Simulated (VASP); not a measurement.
# MnSe with r2SCAN: from relaxation to properties, part 5 of 7

Aim: relax MnSe, then compute properties on the relaxed cell. The start is a cell from a database of measured crystal structures.

VASP 6.6.1, plane waves and PAW; the level of theory is named at each step.

Still holding for the runs below: The magnetic order is the lowest of the few collinear ones that converged above; longer or canted patterns were not tried. The cell is doubled for it, so bands and modes from the zone boundary of the chemical cell fold onto Γ and the labels are those of the larger cell.

So far, gap on the k-mesh (eV): step 3 (magnetic order: antiferromagnetic, q = (0, 0, 1/2)) 1.60; step 4 (magnetic order: antiferromagnetic, q = (1/2, 1/2, 0)) 0.582; step 6 (full relaxation (r2SCAN)) 1.55; step 10 (total and projected DOS (r2SCAN)) 1.51.

The database entry behind the starting cell differs from later determinations by our own check (about 0.4 % short), so it need not match the best structure at ambient conditions.

## 11. Optical spectrum (r2SCAN)

Level of this step: r2SCAN, spin-polarised from an antiferromagnetic start; plane waves and PAW (Mn_pv, Se) (VASP).

LOPTICS sums transitions from filled to empty bands. NBANDS is raised for it.

INCAR

```
SYSTEM = MnSe
PREC = Accurate
ENCUT = 400
EDIFF = 1E-06
NELM = 100
ISMEAR = 0
SIGMA = 0.05
LREAL = .FALSE.
ALGO = Normal
METAGGA = R2SCAN
LASPH = .TRUE.
NBANDS = 51
ISPIN = 2
MAGMOM = 4.355 -4.355 0 0
LMAXMIX = 4
LORBIT = 11
LWAVE = .FALSE.
LCHARG = .FALSE.
KPAR = 4
LOPTICS = .TRUE.
NEDOS = 1500
CSHIFT = 0.1
```

POSCAR

```
MnSe
1.0
    0.0000000000      2.7060442663      2.7060442663
    2.7060442663      0.0000000000      2.7060442663
    5.4094215321      5.4094215321      0.0026670005
Mn Se
2 2
Direct
    0.0000000000      0.0000000000      0.0000000000
    0.0000000000      0.0000000000      0.5000000000
    0.5000000000      0.5000000000      0.2500000000
    0.5000000000      0.5000000000      0.7500000000
```

KPOINTS

```
Automatic mesh
0
Gamma
11 11 11
0 0 0
```

The projector-augmented-wave data sets are Mn_pv and Se (PBE family, release 64).

Command:

```bash
$ mpirun -np 4 vasp_std
```

The program printed:

```text
[... set-up lines as in an earlier step ...]
 entering main loop
       N       E                     dE             d eps       ncg     rms          rms(c)
DAV:   1     0.317034010315E+03    0.31703E+03   -0.15802E+04 30811   0.667E+02
DAV:   2    -0.415231464335E+02   -0.35856E+03   -0.33268E+03 30440   0.232E+02
DAV:   3    -0.693486812654E+02   -0.27826E+02   -0.27099E+02 34289   0.735E+01
DAV:   4    -0.697388346875E+02   -0.39015E+00   -0.38946E+00 33728   0.877E+00
DAV:   5    -0.697425977505E+02   -0.37631E-02   -0.37626E-02 35733   0.852E-01    0.130E+01
DAV:   6    -0.616688460965E+02    0.80738E+01   -0.81524E+00 33565   0.261E+01    0.162E+01
DAV:   7    -0.619212714278E+02   -0.25243E+00   -0.99330E-01 35109   0.538E+00    0.919E+00
DAV:   8    -0.618853618157E+02    0.35910E-01   -0.14784E-01 34872   0.305E+00    0.529E+00
DAV:   9    -0.618888814673E+02   -0.35197E-02   -0.86197E-02 35116   0.170E+00    0.688E-01
DAV:  10    -0.618896703346E+02   -0.78887E-03   -0.11602E-02 33426   0.725E-01    0.235E-01
DAV:  11    -0.618900040662E+02   -0.33373E-03   -0.81684E-04 34742   0.141E-01    0.112E-01
DAV:  12    -0.618905580359E+02   -0.55397E-03   -0.20455E-04 32864   0.715E-02    0.522E-02
DAV:  13    -0.618904829553E+02    0.75081E-04   -0.27511E-05 35814   0.221E-02    0.348E-02
DAV:  14    -0.618905163418E+02   -0.33386E-04   -0.26117E-06 33579   0.907E-03    0.183E-02
DAV:  15    -0.618905479882E+02   -0.31646E-04   -0.30980E-06 32676   0.926E-03    0.445E-03
DAV:  16    -0.618905312982E+02    0.16690E-04   -0.25388E-07 20758   0.251E-03    0.947E-04
DAV:  17    -0.618905316230E+02   -0.32479E-06   -0.26927E-08 17630   0.717E-04
   1 F= -.61890532E+02 E0= -.61890532E+02  d E =-.200456E-10  mag=     0.0000
 optical routines
 imaginary and real dielectric function
 direction            1
 direction            2
 direction            3
```

Run time: 7.3 min. Hardware: 4 MPI ranks of Intel Xeon 6975P-C (Granite Rapids), shared host; peak memory 4.7 GiB; 29 min of CPU time.

From OUTCAR (step 11):

```text
   k-points           NKPTS =    146   k-points in BZ     NKDIM =    146   number of bands    NBANDS=     51

   NELECT =      38.0000    total number of electrons

 E-fermi :   5.3979

 k-point     2 :       0.0909    0.0000    0.0000
  band No.  band energies     occupation
    ...
     15       3.4936      1.00000
     16       3.7120      1.00000
     17       3.7147      1.00000
     18       4.5639      1.00000
     19       4.6076      1.00000
     20       7.2726      0.00000
     21       7.3913      0.00000
     22       7.3995      0.00000
     23       8.2303      0.00000
     24       8.3428      0.00000
    ...

  Total       -0.0130653     -0.0130653     -0.0130653     -0.0240657      0.0240657      0.0240657
  in kB       -0.2642926     -0.2642926     -0.2642926     -0.4868173      0.4868173      0.4868173
  external PRESSURE =      -0.2642926 kB  Pullay stress =       0.0000000 kB

 POSITION                                       TOTAL-FORCE (eV/Angst)
 -----------------------------------------------------------------------------------
      0.00000      0.00000      0.00000         0.000000      0.000000     -0.000000
      2.70471      2.70471      0.00133        -0.000000     -0.000000     -0.000000
      2.70538      2.70538      2.70671         0.000000      0.000000      0.000000
      5.41009      5.41009      2.70804        -0.000000     -0.000000     -0.000000
 -----------------------------------------------------------------------------------
    total drift:                                0.000000      0.000000      0.000000

  FREE ENERGIE OF THE ION-ELECTRON SYSTEM (eV)
  ---------------------------------------------------
  free  energy   TOTEN  =       -61.8905316230 eV

  energy  without entropy=      -61.8905316230  energy(sigma->0) =      -61.89053162

 plasma frequency squared (from intraband transitions) (eV^2)
  --------------------------------------------------------------------------------------
       0.000       0.000      -0.000
       0.000       0.000      -0.000
      -0.000      -0.000       0.000

[... 12 parts as in an earlier step ...]

[... 6 further parts left out ...]
```

These are independent-particle spectra without excitons or local fields, and fine structure depends on the mesh and on CSHIFT.

This step gave:

```yaml
bands: 51
fermi_energy: 5.398 eV
pressure: -0.02643 GPa
```

Table of imaginary dielectric function, xx by photon energy; read off at these points:

photon energy (eV), imaginary dielectric function, xx and a bar:
```
      0.0        0.0 
      1.0        0.1 
      2.0        1.5 ###
      3.0        7.3 #################
      4.0       12.6 #############################
      4.1       13.0 ##############################
      5.0        8.6 ####################
      5.8        9.7 ######################
      6.0        9.2 #####################
      7.0        5.7 #############
      8.0        4.1 #########
      9.0        3.7 #########
     10.0        4.0 #########
     11.0        3.1 #######
     12.0        2.0 #####
     13.0        1.4 ###
     14.0        1.1 ##
     15.0        0.8 ##
     16.0        0.6 #
     17.0        0.6 #
     18.0        0.6 #
     19.0        0.4 #
     20.0        0.4 #
     21.0        0.4 #
     22.0        0.4 #
     23.0        0.3 #
     24.0        0.2 #
```

Table of real dielectric function, xx by photon energy:

photon energy (eV), real dielectric function, xx and a bar from the least value:
```
        0        9.4 ######################
        1       10.0 #######################
        2       13.3 ##############################
        3       13.1 #############################
        4        6.2 ###############
        5        2.3 ########
        6        0.6 ####
        7       -1.2 #
        8       -1.3 
        9       -0.5 ##
       10       -1.0 #
       11       -1.5 
       12       -1.5 
       13       -1.3 
       14       -0.9 #
       15       -0.6 ##
       16       -0.4 ##
       17       -0.2 ###
       18        0.0 ###
       19        0.1 ###
       20        0.1 ###
       21        0.2 ###
       22        0.2 ###
       23        0.2 ####
       24        0.3 ####
```

## 12. Volume scan with r2SCAN

An equation of state needs energies on both sides of the minimum, all on one mesh and cutoff.

INCAR: that of step 11 with these lines changed.

```diff
@@ -11,3 +11,3 @@
 LASPH = .TRUE.
-NBANDS = 51
+NBANDS = 27
 ISPIN = 2
@@ -19,4 +19,2 @@
 KPAR = 4
-LOPTICS = .TRUE.
-NEDOS = 1500
-CSHIFT = 0.1
+ISIF = 2
```

POSCAR

```
MnSe
1.0
    0.0000000000      2.6508033728      2.6508033728
    2.6508033728      0.0000000000      2.6508033728
    5.2989941890      5.2989941890      0.0026125566
Mn Se
2 2
Direct
    0.0000000000      0.0000000000      0.0000000000
    0.0000000000      0.0000000000      0.5000000000
    0.5000000000      0.5000000000      0.2500000000
    0.5000000000      0.5000000000      0.7500000000
```

KPOINTS

```
Automatic mesh
0
Gamma
7 7 7
0 0 0
```

Command:

```bash
$ mpirun -np 4 vasp_std
```

The program printed:

```text
[... set-up lines as in an earlier step ...]
 entering main loop
       N       E                     dE             d eps       ncg     rms          rms(c)
DAV:   1     0.297924548407E+03    0.29792E+03   -0.18869E+04  5280   0.128E+03
DAV:   2    -0.451400323792E+02   -0.34306E+03   -0.33227E+03  4825   0.384E+02
DAV:   3    -0.689526801331E+02   -0.23813E+02   -0.23424E+02  5564   0.106E+02
DAV:   4    -0.695203046099E+02   -0.56762E+00   -0.56607E+00  5429   0.162E+01
DAV:   5    -0.695278468003E+02   -0.75422E-02   -0.75405E-02  5546   0.219E+00    0.140E+01
DAV:   6    -0.615413594150E+02    0.79865E+01   -0.22548E+01  5423   0.495E+01    0.162E+01
DAV:   7    -0.618371352167E+02   -0.29578E+00   -0.18759E+00  4982   0.120E+01    0.945E+00
DAV:   8    -0.617965452430E+02    0.40590E-01   -0.27900E-01  5789   0.639E+00    0.528E+00
DAV:   9    -0.618040136954E+02   -0.74685E-02   -0.11165E-01  5087   0.313E+00    0.831E-01
DAV:  10    -0.618030578965E+02    0.95580E-03   -0.25645E-02  5240   0.175E+00    0.224E-01
DAV:  11    -0.618037537981E+02   -0.69590E-03   -0.20494E-03  5621   0.332E-01    0.120E-01
DAV:  12    -0.618040477697E+02   -0.29397E-03   -0.47256E-04  5106   0.188E-01    0.488E-02
DAV:  13    -0.618042453364E+02   -0.19757E-03   -0.10765E-04  5499   0.619E-02    0.329E-02
DAV:  14    -0.618042318537E+02    0.13483E-04   -0.32220E-06  5103   0.122E-02    0.207E-02
DAV:  15    -0.618042179374E+02    0.13916E-04   -0.88192E-06  5085   0.167E-02    0.629E-03
DAV:  16    -0.618042241856E+02   -0.62482E-05   -0.74173E-07  2933   0.798E-03    0.224E-03
DAV:  17    -0.618042229244E+02    0.12612E-05   -0.10944E-07  2625   0.234E-03    0.937E-04
DAV:  18    -0.618042221433E+02    0.78111E-06   -0.13914E-08  2619   0.868E-04
   1 F= -.61804222E+02 E0= -.61804222E+02  d E =-.314619E-22  mag=     0.0000
```

Run time: 48 s. Hardware: 4 MPI ranks; peak memory 0.98 GiB.

OUTCAR, selected parts (step 12):

```text
   ENCUT  =  400.0 eV  29.40 Ry    5.42 a.u.   6.11  6.11 12.22*2*pi/ulx,y,z

   NELECT =      38.0000    total number of electrons

 E-fermi :   6.2910

 spin component 1
 k-point     1 :       0.0000    0.0000    0.0000
  band No.  band energies     occupation
    ...
     15       4.6832      1.00000
     16       4.6833      1.00000
     17       4.8987      1.00000
     18       4.8988      1.00000
     19       4.9131      1.00000
     20       7.8964      0.00000
     21       7.8972      0.00000
     22       7.9752      0.00000
     23       9.2012      0.00000
     24       9.4117      0.00000
    ...

 k-point     2 :       0.1429    0.0000   -0.0000
  band No.  band energies     occupation
    ...
     15       3.5262      1.00000
     16       3.8887      1.00000
     17       4.0485      1.00000
     18       5.3927      1.00000
     19       5.4471      1.00000
     20       7.7853      0.00000
     21       8.0640      0.00000
     22       8.1394      0.00000
     23       8.8185      0.00000
     24       8.8197      0.00000
    ...

  Total        2.4163126      2.4163126      2.4163126     -0.0343923      0.0343923      0.0343923
  in kB       51.9986788     51.9986788     51.9986788     -0.7401167      0.7401167      0.7401167
  external PRESSURE =      51.9986788 kB  Pullay stress =       0.0000000 kB

 POSITION                                       TOTAL-FORCE (eV/Angst)
 -----------------------------------------------------------------------------------
      0.00000      0.00000      0.00000        -0.000000     -0.000000     -0.000000
      2.64950      2.64950      0.00131        -0.000000     -0.000000     -0.000000
      2.65015      2.65015      2.65146         0.000000      0.000000     -0.000000
      5.29965      5.29965      2.65276        -0.000000     -0.000000      0.000000
 -----------------------------------------------------------------------------------
    total drift:                                0.000000      0.000000     -0.000000

  FREE ENERGIE OF THE ION-ELECTRON SYSTEM (eV)
  ---------------------------------------------------
  free  energy   TOTEN  =       -61.8042221433 eV

  energy  without entropy=      -61.8042221433  energy(sigma->0) =      -61.80422214

 magnetization (x)
# of ion       s       p       d       tot
------------------------------------------
    1        0.018   0.015   4.267   4.299
    2       -0.018  -0.015  -4.267  -4.299
    3        0.000   0.000   0.000   0.000
    4        0.000   0.000   0.000   0.000
--------------------------------------------------
tot          0.000   0.000   0.000   0.000

[... 2 parts as in an earlier step ...]

[... 14 further parts left out ...]
```

The scan keeps the cell's shape and the fractional positions fixed.

This step gave:

```yaml
scf_cycles: 18
bands: 27
irreducible_k_points: 44
free_energy_toten: -61.8042 eV
fermi_energy: 6.291 eV
pressure: 5.200 GPa
valence_top_at_k: 0, 0, 0.4286
conduction_bottom_at_k: 0.4286, 0.4286, 0
least_direct_gap_at_k: 0, 0, 0.4286
gap_on_the_k_mesh: 1.332 eV
least_direct_gap_on_the_k_mesh: 1.857 eV
```

Spin moment in the PAW sphere by atom:

```tsv
atom	spin moment in the PAW sphere (μB)
Mn1	4.30
Mn2	-4.30
Se3	0.00
Se4	0.00
```

The pressure here is 5.20 GPa.

## 13. Volume scan with r2SCAN (run 2)

INCAR is that of step 12.

POSCAR

```
MnSe
1.0
    0.0000000000      2.6694716173      2.6694716173
    2.6694716173      0.0000000000      2.6694716173
    5.3363122790      5.3363122790      0.0026309555
Mn Se
2 2
Direct
    0.0000000000      0.0000000000      0.0000000000
    0.0000000000      0.0000000000      0.5000000000
    0.5000000000      0.5000000000      0.2500000000
    0.5000000000      0.5000000000      0.7500000000
```

KPOINTS is that of step 12.

Command:

```bash
$ mpirun -np 4 vasp_std
```

The program printed:

```text
[... set-up lines as in an earlier step ...]
 entering main loop
       N       E                     dE             d eps       ncg     rms          rms(c)
DAV:   1     0.293411445913E+03    0.29341E+03   -0.18936E+04  5392   0.127E+03
DAV:   2    -0.453256128861E+02   -0.33874E+03   -0.32807E+03  4843   0.380E+02
DAV:   3    -0.690217901496E+02   -0.23696E+02   -0.23246E+02  5595   0.105E+02
DAV:   4    -0.696084393420E+02   -0.58665E+00   -0.58510E+00  5398   0.161E+01
DAV:   5    -0.696163432669E+02   -0.79039E-02   -0.79029E-02  5591   0.222E+00    0.136E+01
DAV:   6    -0.615828690214E+02    0.80335E+01   -0.22768E+01  5390   0.494E+01    0.162E+01
DAV:   7    -0.618836724992E+02   -0.30080E+00   -0.18716E+00  4971   0.117E+01    0.938E+00
DAV:   8    -0.618418720045E+02    0.41800E-01   -0.27447E-01  5789   0.636E+00    0.529E+00
DAV:   9    -0.618494569766E+02   -0.75850E-02   -0.11735E-01  5071   0.323E+00    0.814E-01
DAV:  10    -0.618488358272E+02    0.62115E-03   -0.25180E-02  5182   0.173E+00    0.224E-01
DAV:  11    -0.618495183432E+02   -0.68252E-03   -0.21140E-03  5703   0.334E-01    0.118E-01
DAV:  12    -0.618498231997E+02   -0.30486E-03   -0.46526E-04  5167   0.191E-01    0.487E-02
DAV:  13    -0.618500185600E+02   -0.19536E-03   -0.11442E-04  5372   0.622E-02    0.327E-02
DAV:  14    -0.618500075055E+02    0.11055E-04   -0.34685E-06  5145   0.128E-02    0.207E-02
DAV:  15    -0.618499955444E+02    0.11961E-04   -0.93900E-06  5076   0.172E-02    0.669E-03
DAV:  16    -0.618499999778E+02   -0.44334E-05   -0.78284E-07  3185   0.843E-03    0.235E-03
DAV:  17    -0.618499987515E+02    0.12263E-05   -0.11653E-07  2652   0.244E-03    0.993E-04
DAV:  18    -0.618499977894E+02    0.96213E-06   -0.14807E-08  2655   0.921E-04
   1 F= -.61849998E+02 E0= -.61849998E+02  d E =-.420905E-20  mag=     0.0000
```

It took 79 s on 4 MPI ranks; peak memory 1.1 GiB; 5.2 min of CPU time.

OUTCAR, selected parts (step 13):

```text
   ENCUT  =  400.0 eV  29.40 Ry    5.42 a.u.   6.16  6.16 12.31*2*pi/ulx,y,z

   NELECT =      38.0000    total number of electrons

 E-fermi :   6.0026

 spin component 1
 k-point     1 :       0.0000    0.0000    0.0000
  band No.  band energies     occupation
    ...
     15       4.4712      1.00000
     16       4.4714      1.00000
     17       4.6803      1.00000
     18       4.6803      1.00000
     19       4.6942      1.00000
     20       7.6942      0.00000
     21       7.6945      0.00000
     22       7.7673      0.00000
     23       8.8080      0.00000
     24       9.1310      0.00000
    ...

 k-point     2 :       0.1429    0.0000   -0.0000
  band No.  band energies     occupation
    ...
     15       3.3337      1.00000
     16       3.6732      1.00000
     17       3.8525      1.00000
     18       5.1496      1.00000
     19       5.1956      1.00000
     20       7.5858      0.00000
     21       7.8496      0.00000
     22       7.9263      0.00000
     23       8.5719      0.00000
     24       8.5731      0.00000
    ...

  Total        1.5291649      1.5291649      1.5291649     -0.0402731      0.0402731      0.0402731
  in kB       32.2218236     32.2218236     32.2218236     -0.8486149      0.8486149      0.8486149
  external PRESSURE =      32.2218236 kB  Pullay stress =       0.0000000 kB

 POSITION                                       TOTAL-FORCE (eV/Angst)
 -----------------------------------------------------------------------------------
      0.00000      0.00000      0.00000         0.000000      0.000000     -0.000000
      2.66816      2.66816      0.00132        -0.000000      0.000000     -0.000000
      2.66881      2.66881      2.67013        -0.000000     -0.000000      0.000000
      5.33697      5.33697      2.67144        -0.000000     -0.000000     -0.000000
 -----------------------------------------------------------------------------------
    total drift:                                0.000000      0.000000      0.000000

  FREE ENERGIE OF THE ION-ELECTRON SYSTEM (eV)
  ---------------------------------------------------
  free  energy   TOTEN  =       -61.8499977894 eV

  energy  without entropy=      -61.8499977894  energy(sigma->0) =      -61.84999779

 magnetization (x)
# of ion       s       p       d       tot
------------------------------------------
    1        0.019   0.015   4.285   4.319
    2       -0.019  -0.015  -4.285  -4.319
    3        0.000   0.000   0.000   0.000
    4        0.000   0.000   0.000   0.000
--------------------------------------------------
tot          0.000   0.000   0.000   0.000

[... 3 parts as in an earlier step ...]

[... 13 further parts left out ...]
```

Numbers from this step:

```
free energy (TOTEN)            : -61.8500 eV
Fermi energy                   : 6.003 eV
pressure                       : 3.222 GPa
gap on the k-mesh              : 1.411 eV
least direct gap on the k-mesh : 1.927 eV
```

The pressure falls from 5.20 to 3.22 GPa.

The run ends at a pressure of 3.22 GPa.

[end of part 5 of 7]

[Lines on the potential files, build, host, timing and source positions are cut from VASP's logs without a mark.]

[Logs are printed without paths, hosts, clocks, repeated set-up lines and the standing remarks that a program may print on its own settings, such as how far it seeks lower states.]

[Hosts, paths, dates, database ids (printed as entryN), source tags and the programs' standing remarks are cut or masked in the printed files.]

[A measured line is paired with the nearest computed mode of its activity, which favours agreement.]

[In band tables of VASP the shares of atoms and orbitals are scaled to a sum of 1 inside the atoms' spheres.]
